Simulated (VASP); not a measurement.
Output of a VASP run:

### OSZICAR
```
...
   1 F= -.22369412E+02 E0= -.22369412E+02  d E =-.223694E+02
       N       E                     dE             d eps       ncg     rms          rms(c)
DAV:   1    -0.212403214523E+02   -0.35834E-01   -0.37768E+00   896   0.104E+01    0.141E+00
DAV:   2    -0.212454772357E+02   -0.51558E-02   -0.15398E-01  1096   0.247E+00    0.668E-01
DAV:   3    -0.212446718224E+02    0.80541E-03   -0.41015E-03  1392   0.421E-01    0.409E-01
DAV:   4    -0.212444840433E+02    0.18778E-03   -0.19321E-03  1120   0.277E-01    0.655E-02
DAV:   5    -0.212444640153E+02    0.20028E-04   -0.18069E-04  1120   0.893E-02    0.451E-02
DAV:   6    -0.212444601360E+02    0.38793E-05   -0.42780E-05  1088   0.401E-02    0.186E-02
DAV:   7    -0.212444591291E+02    0.10069E-05   -0.75086E-06  1152   0.172E-02    0.595E-03
DAV:   8    -0.212444590892E+02    0.39887E-07   -0.16715E-07   896   0.314E-03
   2 F= -.22410930E+02 E0= -.22410930E+02  d E =-.415180E-01
       N       E                     dE             d eps       ncg     rms          rms(c)
DAV:   1    -0.212486635975E+02   -0.42045E-02   -0.15688E+00   896   0.672E+00    0.919E-01
DAV:   2    -0.212511065624E+02   -0.24430E-02   -0.65398E-02  1104   0.160E+00    0.417E-01
DAV:   3    -0.212507787514E+02    0.32781E-03   -0.15935E-03  1352   0.265E-01    0.252E-01
DAV:   4    -0.212506899716E+02    0.88780E-04   -0.88850E-04  1112   0.185E-01    0.405E-02
DAV:   5    -0.212506812243E+02    0.87473E-05   -0.82255E-05  1144   0.602E-02    0.277E-02
DAV:   6    -0.212506790093E+02    0.22150E-05   -0.21603E-05  1072   0.279E-02    0.126E-02
DAV:   7    -0.212506785348E+02    0.47444E-06   -0.34040E-06  1152   0.117E-02    0.371E-03
DAV:   8    -0.212506785267E+02    0.81391E-08   -0.62111E-08   640   0.207E-03
   3 F= -.22418097E+02 E0= -.22418097E+02  d E =-.486840E-01
       N       E                     dE             d eps       ncg     rms          rms(c)
DAV:   1    -0.212616045710E+02   -0.10926E-01   -0.53898E-01   896   0.597E+00    0.578E-01
DAV:   2    -0.212541723575E+02    0.74322E-02   -0.34265E-02  1112   0.122E+00    0.313E-01
DAV:   3    -0.212531219492E+02    0.10504E-02   -0.25085E-03  1232   0.360E-01    0.125E-01
DAV:   4    -0.212528330881E+02    0.28886E-03   -0.66147E-04  1184   0.198E-01    0.431E-02
DAV:   5    -0.212528267707E+02    0.63174E-05   -0.74222E-05  1144   0.597E-02    0.184E-02
DAV:   6    -0.212528280872E+02   -0.13165E-05   -0.73771E-06  1152   0.178E-02    0.854E-03
DAV:   7    -0.212528285861E+02   -0.49885E-06   -0.16070E-06  1160   0.867E-03    0.249E-03
DAV:   8    -0.212528286553E+02   -0.69283E-07   -0.79645E-08   656   0.237E-03
   4 F= -.22420718E+02 E0= -.22420718E+02  d E =-.262156E-02
       N       E                     dE             d eps       ncg     rms          rms(c)
DAV:   1    -0.212547345024E+02   -0.19059E-02   -0.11459E-01   896   0.275E+00    0.267E-01
DAV:   2    -0.212531605875E+02    0.15739E-02   -0.72952E-03  1112   0.563E-01    0.144E-01
DAV:   3    -0.212529371034E+02    0.22348E-03   -0.53218E-04  1224   0.165E-01    0.580E-02
DAV:   4    -0.212528753550E+02    0.61748E-04   -0.14213E-04  1200   0.916E-02    0.196E-02
DAV:   5    -0.212528741115E+02    0.12435E-05   -0.15717E-05  1128   0.273E-02    0.847E-03
DAV:   6    -0.212528743837E+02   -0.27224E-06   -0.15653E-06  1160   0.826E-03    0.392E-03
DAV:   7    -0.212528744774E+02   -0.93627E-07   -0.34624E-07  1024   0.402E-03
   5 F= -.22420979E+02 E0= -.22420979E+02  d E =-.288201E-02
```

**OUTCAR**
```
------------------------ aborting loop because EDIFF is reached ----------------------------------------
 Edisp (eV)   -1.16810
  FORCE on cell =-STRESS in cart. coord.  units (eV):
  Direction    XX          YY          ZZ          XY          YZ          ZX
  --------------------------------------------------------------------------------------
  Total       1.04322     1.04322     1.05326     0.00000    -0.00000    -0.00000
  in kB      27.18290    27.18290    27.44446     0.00000    -0.00000    -0.00000
  external pressure =       27.27 kB  Pullay stress =        0.00 kB
  volume of cell :       61.49
      direct lattice vectors                 reciprocal lattice vectors
     1.795273613 -3.109505137  0.000000000     0.278509079 -0.160797290  0.000000000
     1.795273613  3.109505137  0.000000000     0.278509079  0.160797290  0.000000000
    -0.000000000 -0.000000000  5.507310519    -0.000000000  0.000000000  0.181576833
 POSITION                                       TOTAL-FORCE (eV/Angst)
 -----------------------------------------------------------------------------------
      0.00000      0.00000      0.00000        -0.000000     -0.000000      0.000000
      1.79527      1.03650      1.46893         0.000000      0.000000     -0.008012
      1.79527     -1.03650      4.03838        -0.000000     -0.000000      0.008012
 -----------------------------------------------------------------------------------
    total drift:                                0.000000     -0.000000      0.000000
  FREE ENERGIE OF THE ION-ELECTRON SYSTEM (eV)
  ---------------------------------------------------
  free  energy   TOTEN  =       -22.4209785394 eV

  energy  without entropy=      -22.4209785394  energy(sigma->0) =      -22.42097854

 reached required accuracy - stopping structural energy minimisation
```
(Selected blocks of OUTCAR.)

**POSCAR**
```
ZrS2
1
    1.7801472601    -3.0833055207     0.0000000000
    1.7801472601     3.0833055207     0.0000000000
    0.0000000000     0.0000000000     5.6013021393
Zr S
1 2
Direct
  0.0000000000   0.0000000000   0.0000000000
  0.3333330000   0.6666670000   0.2553507455
  0.6666670000   0.3333330000   0.7446492545
```

### Question
Write an INCAR and KPOINTS that could have produced this output.

### Answer
One answer among several that fit: the input of the run itself, PBE GGA with D3 dispersion (Becke-Johnson damping), plane waves, VASP's PBE PAW potentials (set 64).

**INCAR**
```
! general
SYSTEM   =  ZrS2
PREC     =  Accurate
ENCUT    =  520
LREAL    =  F
LASPH    =  T

! electronic loop
EDIFF    =  1E-7
NELM     =  100
ALGO     =  Normal
LMAXMIX  =  4

! smearing
ISMEAR   =  0
SIGMA    =  0.05

! functional
GGA      =  PE
IVDW     =  12

! ions
IBRION   =  2
NSW      =  30
ISIF     =  4
EDIFFG   =  -0.01

! output
LWAVE    =  F
LCHARG   =  F
```

File KPOINTS:
```
kpoints
0
G
7 7 4
0 0 0
```

POTCAR, in this order: Zr_sv S (PBE.64 set). Program: vasp_std.

The compound is ZrS2 in the 1T layered structure. This cell is one point of a volume scan, at 0.94 of the reference volume. Symmetry was kept, so distortions that lower it aren't found.
